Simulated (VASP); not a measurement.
Calculation: PBE GGA, VASP's PBE PAW potentials (set 64) (plane waves; VASP).

A VASP calculation is set up with these files.

POSCAR:
```
Pd, (111) planes slid
40.4260660
  0.0680413721   0.0000000000   0.0000000000
 -0.0340206984   0.0589255704   0.0000000000
 -0.0297680957  -0.0171866340   0.5000000000
Pd
9
Cart
 -0.0000000170  -0.0000000098   0.0000500000
  0.0340206948   0.0196418631   0.0556055000
 -0.0000000335   0.0392837361   0.1111610000
  0.0000000386  -0.0000000203   0.1667165000
  0.0340206824   0.0196418527   0.2222720000
 -0.0000000077   0.0392837085   0.2778280000
 -0.0000000376   0.0000000110   0.3333835000
 -0.0340206639   0.0196418250   0.3889390000
 -0.0000000201   0.0392836980   0.4444945000
```

INCAR:
```
SYSTEM = Pd, (111) planes slid
PREC = Normal; ENCUT = 400; LREAL = Auto
LASPH = .TRUE.; SYMPREC = 1E-4
EDIFF = 1E-6; NELM = 100; NELMIN = 4
ALGO = Normal; LMAXMIX = 4
ISMEAR = 1; SIGMA = 0.1
GGA = PE
LWAVE = .FALSE.; LCHARG = .FALSE.; LORBIT = 11
LVHAR = .TRUE.
```

**KPOINTS**
```
Automatic mesh
0
Gamma
14 14 2
0 0 0
```

POTCAR, in this order: Pd (PBE.64 set). Program: vasp_std. Read from the step before: WAVECAR.

**Question.** What will the output report for the number of irreducible k-points (NKPTS), largest plane-wave count, number of space-group operations, FFT grid (NGX, NGY, NGZ)?

**Answer.** 
The number of irreducible k-points (NKPTS) is 114. The largest plane-wave count comes out as 2452. The number of space-group operations is 4 and the FFT grid (NGX, NGY, NGZ) is 14 × 14 × 100.

The cell is a supercell, built from Pd (fcc).
